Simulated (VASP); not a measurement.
# WS2 (Tungstenite) with PBEsol: from relaxation to properties, part 3 of 8

How well does PBEsol reproduce what experiment finds for WS2 (Tungstenite)? The cell is relaxed first, and properties follow on it. The start is a cell from a database of measured crystal structures.

VASP 6.6.1, plane waves and PAW; the level of theory is named at each step.

So far, gap on the k-mesh (eV): step 2 (relaxing cell and atoms (PBEsol)) 1.21.

The database entry behind the starting cell differs from later determinations by our own check (an axis about 1.4 % long against later determinations), so it need not match the best structure at ambient conditions.

### 4. Bands along the symmetry lines (PBEsol)

Level of this step: PBEsol; plane waves and PAW (W, S) (VASP).

Levels along the symmetry lines show where the bands peak and cross; KPOINTS_OPT computes them in the converged potential.

The input, INCAR:

```
SYSTEM = WS2
PREC = Accurate
ENCUT = 400
EDIFF = 1E-06
NELM = 100
ISMEAR = 0
SIGMA = 0.05
LREAL = .FALSE.
ALGO = Normal
GGA = PS
NBANDS = 34
LASPH = .TRUE.
LORBIT = 11
LWAVE = .FALSE.
LCHARG = .FALSE.
KPAR = 4
```

The input, POSCAR:

```
WS2
1.0
    3.1432285506      0.0000000000      0.0000000000
   -1.5716142753      2.7221157747      0.0000000000
    0.0000000000      0.0000000000     12.6686441095
W S
2 4
Direct
    0.3333333333      0.6666666667      0.2500000000
    0.6666666667      0.3333333333      0.7500000000
    0.3333333333      0.6666666667      0.6262648156
    0.6666666667      0.3333333333      0.1262648156
    0.3333333333      0.6666666667      0.8737351844
    0.6666666667      0.3333333333      0.3737351844
```

The input, KPOINTS:

```
Automatic mesh
0
Gamma
7 7 2
0 0 0
```

The input, KPOINTS_OPT:

```
Line mode
16
Line-mode
Reciprocal
  0.00000000   0.00000000   0.00000000 GAMMA
  0.50000000   0.00000000   0.00000000 M

  0.50000000   0.00000000   0.00000000 M
  0.33333333   0.33333333   0.00000000 K

  0.33333333   0.33333333   0.00000000 K
  0.00000000   0.00000000   0.00000000 GAMMA

  0.00000000   0.00000000   0.00000000 GAMMA
  0.00000000   0.00000000   0.50000000 A

  0.00000000   0.00000000   0.50000000 A
  0.50000000   0.00000000   0.50000000 L

  0.50000000   0.00000000   0.50000000 L
  0.33333333   0.33333333   0.50000000 H

  0.33333333   0.33333333   0.50000000 H
  0.00000000   0.00000000   0.50000000 A

  0.50000000   0.00000000   0.50000000 L
  0.50000000   0.00000000   0.00000000 M

  0.33333333   0.33333333   0.00000000 K
  0.33333333   0.33333333   0.50000000 H
```

Potentials, in the order of the species: W and S (PBE family, release 64).

Command:

```
$ mpirun -np 4 vasp_std
```

The log of the run:

```text
[banner, memory and clock lines left out]
running    4 mpi-ranks, on    1 nodes
 distrk:  each k-point on    1 cores,    4 groups
 distr:  one band on    1 cores,    1 groups

 POSCAR found type information on POSCAR W S
 POSCAR found :  2 types and       6 ions
 [... a notice as in an earlier step ...]

 LDA part: xc-table for (Slater+PW92), standard interpolation
 POSCAR, INCAR and KPOINTS ok, starting setup
 FFT: planning ... GRIDC
 FFT: planning ... GRID_SOFT
 FFT: planning ... GRID
 WAVECAR not read
 entering main loop
       N       E                     dE             d eps       ncg     rms          rms(c)
DAV:   1     0.138319684546E+03    0.13832E+03   -0.13449E+04  1088   0.762E+02
DAV:   2    -0.416480834871E+02   -0.17997E+03   -0.16926E+03  1352   0.197E+02
DAV:   3    -0.531508336155E+02   -0.11503E+02   -0.11339E+02  1368   0.490E+01
DAV:   4    -0.533203611688E+02   -0.16953E+00   -0.16930E+00  1422   0.662E+00
DAV:   5    -0.533233369296E+02   -0.29758E-02   -0.29749E-02  1394   0.850E-01    0.416E+01
DAV:   6    -0.510855571273E+02    0.22378E+01   -0.41252E+00  1566   0.107E+01    0.175E+01
DAV:   7    -0.507961410126E+02    0.28942E+00   -0.15397E+00  1300   0.730E+00    0.924E+00
DAV:   8    -0.506751648753E+02    0.12098E+00   -0.29243E-01  1442   0.311E+00    0.142E+00
DAV:   9    -0.506718488680E+02    0.33160E-02   -0.42997E-02  1244   0.100E+00    0.733E-01
DAV:  10    -0.506696772394E+02    0.21716E-02   -0.14252E-02  1422   0.534E-01    0.332E-01
DAV:  11    -0.506693736398E+02    0.30360E-03   -0.12434E-03  1402   0.175E-01    0.175E-01
DAV:  12    -0.506693853429E+02   -0.11703E-04   -0.18282E-04  1268   0.729E-02    0.754E-02
DAV:  13    -0.506693909044E+02   -0.55615E-05   -0.15032E-05  1368   0.205E-02    0.256E-02
DAV:  14    -0.506693903183E+02    0.58611E-06   -0.26534E-06  1202   0.872E-03
   1 F= -.50669390E+02 E0= -.50669390E+02  d E =-.112177E-11
 Start KPOINTS_OPT (optional k-point list driver)
k-point batch [1-16\144]
       N       E                     dE             ncg
DAV:   1     0.315307010032E+04   -0.59839E+04     1088
DAV:   2     0.242245746014E+03   -0.29108E+04     1374
DAV:   3     0.639630858491E+02   -0.17828E+03     1384
DAV:   4     0.614248080776E+02   -0.25383E+01     1400
DAV:   5     0.613786528704E+02   -0.46155E-01     1416
DAV:   6     0.613775255756E+02   -0.11273E-02     1408
DAV:   7     0.613774911726E+02   -0.34403E-04     1424
DAV:   8     0.613774901019E+02   -0.10706E-05     1008
DAV:   9     0.613774899887E+02   -0.11321E-06      976
[...]
k-point batch [129-144\144]
       N       E                     dE             ncg
DAV:   1     0.264736480156E+04   -0.18699E+05     1088
DAV:   2     0.601733762550E+02   -0.25872E+04     1320
DAV:   3    -0.969299913227E+02   -0.15710E+03     1422
DAV:   4    -0.988451152623E+02   -0.19151E+01     1320
DAV:   5    -0.988785715742E+02   -0.33456E-01     1462
DAV:   6    -0.988792116117E+02   -0.64004E-03     1312
DAV:   7    -0.988792273788E+02   -0.15767E-04     1456
DAV:   8    -0.988792277523E+02   -0.37349E-06      896
```

It took 27 s on 4 MPI ranks of Intel Xeon 6975P-C (Granite Rapids), shared host; peak memory 0.99 GiB; 1.7 min of CPU time.

From OUTCAR (step 4):

```text
 Found     16 irreducible k-points:

   k-points           NKPTS =     16   k-points in BZ     NKDIM =     16   number of bands    NBANDS=     34

   NELECT =      36.0000    total number of electrons

 E-fermi :   6.1581

 k-point     1 :       0.0000    0.0000    0.0000
  band No.  band energies     occupation
    ...
     14       3.8868      2.00000
     15       3.8868      2.00000
     16       4.3299      2.00000
     17       4.8058      2.00000
     18       5.9381      2.00000
     19       8.4235      0.00000
     20       8.4235      0.00000
     21       8.4321      0.00000
     22       8.4321      0.00000
     23       8.5294      0.00000
    ...

 k-point     2 :       0.1429    0.0000    0.0000
  band No.  band energies     occupation
    ...
     14       3.3975      2.00000
     15       3.8221      2.00000
     16       4.5940      2.00000
     17       4.8012      2.00000
     18       5.3869      2.00000
     19       7.7886      0.00000
     20       8.2284      0.00000
     21       8.2315      0.00000
     22       8.2998      0.00000
     23       8.3957      0.00000
    ...

  Total       -0.0550288     -0.0550288     -0.0057631     -0.0000000     -0.0000000      0.0000000
  in kB       -0.8133693     -0.8133693     -0.0851834     -0.0000000     -0.0000000      0.0000000
  external PRESSURE =      -0.5706406 kB  Pullay stress =       0.0000000 kB

 POSITION                                       TOTAL-FORCE (eV/Angst)
 -----------------------------------------------------------------------------------
     -0.00000      1.81474      3.16716         0.000000      0.000000      0.000000
      1.57161      0.90737      9.50148        -0.000000     -0.000000      0.000000
     -0.00000      1.81474      7.93393         0.000000     -0.000000     -0.000170
      1.57161      0.90737      1.59960        -0.000000      0.000000     -0.000170
     -0.00000      1.81474     11.06904         0.000000     -0.000000      0.000170
      1.57161      0.90737      4.73472        -0.000000     -0.000000      0.000170
 -----------------------------------------------------------------------------------
    total drift:                               -0.000000      0.000000     -0.000000

  FREE ENERGIE OF THE ION-ELECTRON SYSTEM (eV)
  ---------------------------------------------------
  free  energy   TOTEN  =       -50.6693903183 eV

  energy  without entropy=      -50.6693903183  energy(sigma->0) =      -50.66939032

[... 9 parts as in an earlier step ...]

[... 5 further parts left out ...]
```

Spin-orbit coupling is off here; with elements this heavy it splits and shifts levels by tenths of an eV or more.

Numbers from this step:

| Property | Result |
| --- | --- |
| bands | 34 |
| Fermi energy | 6.158 eV |
| pressure | -0.05706 GPa |
| least gap on mesh and path | 1.110 eV |
| least direct gap on mesh and path | 1.871 eV |
| conduction bottom at k | 0.1778, 0.1778, 0 |
| least direct gap at k | 0.3333, 0.3333, 0 |

Electronic bands along the path, in eV, zero at the valence-band top; v1 is the highest filled band, c1 the lowest empty one:

| point | v4 | v3 | v2 | v1 | c1 | c2 | c3 | c4 |
| --- | --- | --- | --- | --- | --- | --- | --- | --- |
| Γ | -2.05 | -1.61 | -1.13 | 0.00 | 2.49 | 2.49 | 2.49 | 2.49 |
| 0.47 of the way | -2.42 | -1.72 | -1.42 | -1.29 | 1.45 | 2.06 | 2.23 | 2.34 |
| M | -1.75 | -1.61 | -1.57 | -1.45 | 2.46 | 2.49 | 2.74 | 3.02 |
| 0.47 of the way | -2.84 | -2.55 | -1.09 | -0.89 | 2.14 | 2.25 | 2.98 | 3.01 |
| K | -2.87 | -2.87 | -0.60 | -0.43 | 1.44 | 1.44 | 2.24 | 3.27 |
| 0.53 of the way | -1.96 | -1.61 | -1.40 | -1.37 | 1.15 | 1.90 | 2.16 | 2.28 |
| Γ | -2.05 | -1.61 | -1.13 | 0.00 | 2.49 | 2.49 | 2.49 | 2.49 |
| 0.47 of the way | -2.06 | -2.06 | -0.77 | -0.07 | 2.48 | 2.48 | 2.49 | 2.49 |
| A | -2.07 | -2.07 | -0.32 | -0.32 | 2.48 | 2.48 | 2.48 | 2.48 |
| 0.47 of the way | -2.16 | -2.16 | -1.30 | -1.30 | 1.84 | 1.84 | 2.14 | 2.14 |
| L | -1.68 | -1.68 | -1.50 | -1.50 | 2.47 | 2.47 | 2.90 | 2.90 |
| 0.47 of the way | -2.74 | -2.74 | -0.98 | -0.98 | 2.20 | 2.20 | 3.02 | 3.02 |
| H | -2.97 | -2.97 | -0.53 | -0.53 | 1.44 | 1.44 | 2.69 | 2.69 |
| 0.53 of the way | -1.84 | -1.84 | -1.37 | -1.37 | 1.51 | 1.51 | 2.28 | 2.28 |
| A | -2.07 | -2.07 | -0.32 | -0.32 | 2.48 | 2.48 | 2.48 | 2.48 |
| jump to L | -1.68 | -1.68 | -1.50 | -1.50 | 2.47 | 2.47 | 2.90 | 2.90 |
| 0.53 of the way | -1.74 | -1.63 | -1.55 | -1.46 | 2.46 | 2.49 | 2.79 | 2.99 |
| M | -1.75 | -1.61 | -1.57 | -1.45 | 2.46 | 2.49 | 2.74 | 3.02 |
| jump to K | -2.87 | -2.87 | -0.60 | -0.43 | 1.44 | 1.44 | 2.24 | 3.27 |
| 0.47 of the way | -2.91 | -2.91 | -0.58 | -0.46 | 1.44 | 1.44 | 2.35 | 3.10 |
| H | -2.97 | -2.97 | -0.53 | -0.53 | 1.44 | 1.44 | 2.69 | 2.69 |

Of the projections kept (W, S), the largest for each band there; the rest of the weight can lie on other orbitals:

| point | v4 | v3 | v2 | v1 | c1 | c2 | c3 | c4 |
| --- | --- | --- | --- | --- | --- | --- | --- | --- |
| Γ | W 0.61 | S 0.89 | W 0.86 | W 0.74 | W 0.54 | W 0.54 | W 0.52 | W 0.52 |
| M | S 0.80 | S 0.79 | W 0.71 | W 0.75 | W 0.98 | W 0.97 | W 0.90 | W 0.91 |
| K | S 0.64 | S 0.64 | W 0.84 | W 0.81 | W 0.95 | W 0.95 | W 0.81 | W 0.75 |
| Γ | W 0.61 | S 0.89 | W 0.86 | W 0.74 | W 0.54 | W 0.54 | W 0.52 | W 0.52 |
| A | W 0.60 | W 0.60 | W 0.70 | W 0.70 | W 0.53 | W 0.53 | W 0.53 | W 0.53 |
| L | S 0.80 | S 0.80 | W 0.73 | W 0.73 | W 0.98 | W 0.98 | W 0.90 | W 0.90 |

The path lowers the gap by 0.10 eV against the mesh alone, so a band edge lies off the mesh.

### 5. Density of states (PBEsol)

Here the states are counted by energy and projected on the atoms. The mesh is finer than in the run before.

INCAR, as its differences from that of step 4:

```diff
@@ -5,3 +5,3 @@
 NELM = 100
-ISMEAR = 0
+ISMEAR = -5
 SIGMA = 0.05
@@ -16 +16,2 @@
 KPAR = 4
+NEDOS = 2001
```

POSCAR is that of step 4.

The input, KPOINTS:

```
Automatic mesh
0
Gamma
10 10 3
0 0 0
```

Command:

```
$ mpirun -np 4 vasp_std
```

The log of the run:

```text
[... set-up lines as in an earlier step ...]
 entering main loop
       N       E                     dE             d eps       ncg     rms          rms(c)
DAV:   1     0.136782186910E+03    0.13678E+03   -0.13363E+04  1904   0.761E+02
DAV:   2    -0.420091551362E+02   -0.17879E+03   -0.16749E+03  2380   0.196E+02
DAV:   3    -0.531662327206E+02   -0.11157E+02   -0.11019E+02  2464   0.478E+01
DAV:   4    -0.533187902600E+02   -0.15256E+00   -0.15234E+00  2448   0.629E+00
DAV:   5    -0.533216733349E+02   -0.28831E-02   -0.28820E-02  2518   0.849E-01    0.416E+01
DAV:   6    -0.510843750629E+02    0.22373E+01   -0.41520E+00  2790   0.107E+01    0.175E+01
DAV:   7    -0.507951856090E+02    0.28919E+00   -0.15475E+00  2314   0.733E+00    0.923E+00
DAV:   8    -0.506734817291E+02    0.12170E+00   -0.29509E-01  2540   0.312E+00    0.143E+00
DAV:   9    -0.506700635858E+02    0.34181E-02   -0.42904E-02  2282   0.100E+00    0.734E-01
DAV:  10    -0.506679057543E+02    0.21578E-02   -0.14441E-02  2460   0.537E-01    0.335E-01
DAV:  11    -0.506676005785E+02    0.30518E-03   -0.12728E-03  2500   0.177E-01    0.178E-01
DAV:  12    -0.506676117292E+02   -0.11151E-04   -0.17468E-04  2264   0.716E-02    0.774E-02
DAV:  13    -0.506676176554E+02   -0.59262E-05   -0.15254E-05  2446   0.200E-02    0.254E-02
DAV:  14    -0.506676170465E+02    0.60890E-06   -0.27711E-06  2106   0.895E-03
   1 F= -.50667617E+02 E0= -.50667617E+02  d E =0.000000E+00
```

The job ended after 11 s (4 MPI ranks; peak memory 0.91 GiB; 40 s of CPU time).

From OUTCAR (step 5):

```text
   k-points           NKPTS =     28   k-points in BZ     NKDIM =     28   number of bands    NBANDS=     34

   NELECT =      36.0000    total number of electrons

 E-fermi :   5.9405

 k-point     1 :       0.0000    0.0000    0.0000
  band No.  band energies     occupation
    ...
     14       3.8868      2.00000
     15       3.8868      2.00000
     16       4.3299      2.00000
     17       4.8057      2.00000
     18       5.9379      2.00000
     19       8.4235      0.00000
     20       8.4235      0.00000
     21       8.4321      0.00000
     22       8.4321      0.00000
     23       8.5295      0.00000
    ...

  Total       -0.0553568     -0.0553568      0.0055604      0.0000000      0.0000000      0.0000000
  in kB       -0.8182180     -0.8182180      0.0821875      0.0000000      0.0000000      0.0000000
  external PRESSURE =      -0.5180828 kB  Pullay stress =       0.0000000 kB

 POSITION                                       TOTAL-FORCE (eV/Angst)
 -----------------------------------------------------------------------------------
     -0.00000      1.81474      3.16716         0.000000     -0.000000      0.000000
      1.57161      0.90737      9.50148         0.000000     -0.000000      0.000000
     -0.00000      1.81474      7.93393        -0.000000     -0.000000     -0.001788
      1.57161      0.90737      1.59960         0.000000      0.000000     -0.001788
     -0.00000      1.81474     11.06904         0.000000     -0.000000      0.001788
      1.57161      0.90737      4.73472        -0.000000      0.000000      0.001788
 -----------------------------------------------------------------------------------
    total drift:                               -0.000000      0.000000     -0.000000

  FREE ENERGIE OF THE ION-ELECTRON SYSTEM (eV)
  ---------------------------------------------------
  free  energy   TOTEN  =       -50.6676170465 eV

  energy  without entropy=      -50.6676170465  energy(sigma->0) =      -50.66761705

[... 7 parts as in an earlier step ...]

[... 9 further parts left out ...]
```

Numbers from this step:

- irreducible k points: 28
- free energy (TOTEN): -50.6676 eV
- Fermi energy: 5.941 eV
- pressure: -0.05181 GPa
- conduction bottom at k: 0.2, 0.2, 0
- least direct gap at k: 0.3, 0.3, 0
- gap on the k-mesh: 1.189 eV
- least direct gap on the k-mesh: 2.202 eV

The density of states has structure finer than the step of the table below, so its rows give means over 0.5 eV, whole bins alone (the curve runs from -12.0 to 2.68 eV). Peaks (eV: height): total -3.92: 10.4, -2.63: 11.1, -1.41: 9.38, 2.32: 10.3; W d -3.92: 3.64, -2.70: 2.57, -1.41: 5.09, 2.32: 6.01; S p -4.79: 2.68, -3.92: 3.78, -2.63: 4.52, -2.06: 3.01; W p -4.86: 0.398, -3.92: 0.311, -2.63: 0.638, -2.06: 0.465; S s -6.44: 0.104, -4.79: 0.438, -2.78: 0.177, 2.32: 0.129.

States under -12.0 eV and over 2.7 eV are left out. Table of density of states by energy, zero at the valence-band top; means over each step; values in states/eV/cell:

| energy (eV) | total | W d | S p | W p | S s | W s |
| --- | --- | --- | --- | --- | --- | --- |
| -8.0 | 0 | 0 | 0 | 0 | 0 | 0 |
| -7.5 | 0.0526 | 0.00873 | 0.0131 | 4.6e-4 | 0.00220 | 0.00815 |
| -7.0 | 1.87 | 0.289 | 0.537 | 0.0519 | 0.0446 | 0.261 |
| -6.5 | 4.80 | 1.11 | 1.40 | 0.139 | 0.0844 | 0.434 |
| -6.0 | 4.13 | 1.04 | 1.32 | 0.140 | 0.0699 | 0.172 |
| -5.5 | 2.47 | 0.508 | 0.823 | 0.104 | 0.0798 | 0.106 |
| -5.0 | 6.20 | 1.47 | 1.90 | 0.285 | 0.287 | 0.330 |
| -4.5 | 3.25 | 0.877 | 1.07 | 0.120 | 0.108 | 0.107 |
| -4.0 | 6.14 | 1.99 | 2.21 | 0.209 | 0.0619 | 0.0373 |
| -3.5 | 3.57 | 1.17 | 1.24 | 0.154 | 0.0346 | 0.0297 |
| -3.0 | 4.31 | 1.36 | 1.57 | 0.182 | 0.0533 | 0.0266 |
| -2.5 | 6.64 | 1.43 | 2.78 | 0.384 | 0.106 | 0.0369 |
| -2.0 | 4.16 | 0.618 | 1.94 | 0.298 | 0.0465 | 0.00827 |
| -1.5 | 4.71 | 2.21 | 1.10 | 0.203 | 0.0485 | 0.0371 |
| -1.0 | 3.20 | 1.78 | 0.593 | 0.0763 | 0.0240 | 0.0317 |
| -0.5 | 0.685 | 0.398 | 0.126 | 0.00675 | 0.00999 | 0.0111 |
| 0.0 | 0.0573 | 0.0325 | 0.0115 | 1.9e-4 | 0.00154 | 0.00158 |
| 0.5 | 0 | 0 | 0 | 0 | 0 | 0 |
| 1.0 | 0.0252 | 0.0121 | 0.00384 | 2.3e-4 | 5.7e-4 | 8.1e-5 |
| 1.5 | 2.08 | 1.12 | 0.298 | 0.0210 | 0.0377 | 0.0253 |
| 2.0 | 5.62 | 3.29 | 0.931 | 0.0712 | 0.0547 | 0.0583 |

The gap on this mesh is 1.19 eV, over the 1.11 eV of the band run, since this mesh misses a band edge. In the top eV of the valence band the largest shares in the PAW spheres are W d 58 % and S p 18 %; in the lowest eV of the conduction band, W d 57 % and S p 16 %. The rest lies in smaller channels or between the spheres.

[end of part 3 of 8]

[Lines on the potential files, build, host, timing and source positions are cut from VASP's logs without a mark.]

[Logs are printed without paths, hosts, clocks, repeated set-up lines and the standing remarks that a program may print on its own settings, such as how far it seeks lower states.]

[Hosts, paths, dates, database ids (printed as entryN), source tags and the programs' standing remarks are cut or masked in the printed files.]

[A measured line is paired with the nearest computed mode of its activity, which favours agreement.]

[In band tables of VASP the shares of atoms and orbitals are scaled to a sum of 1 inside the atoms' spheres.]
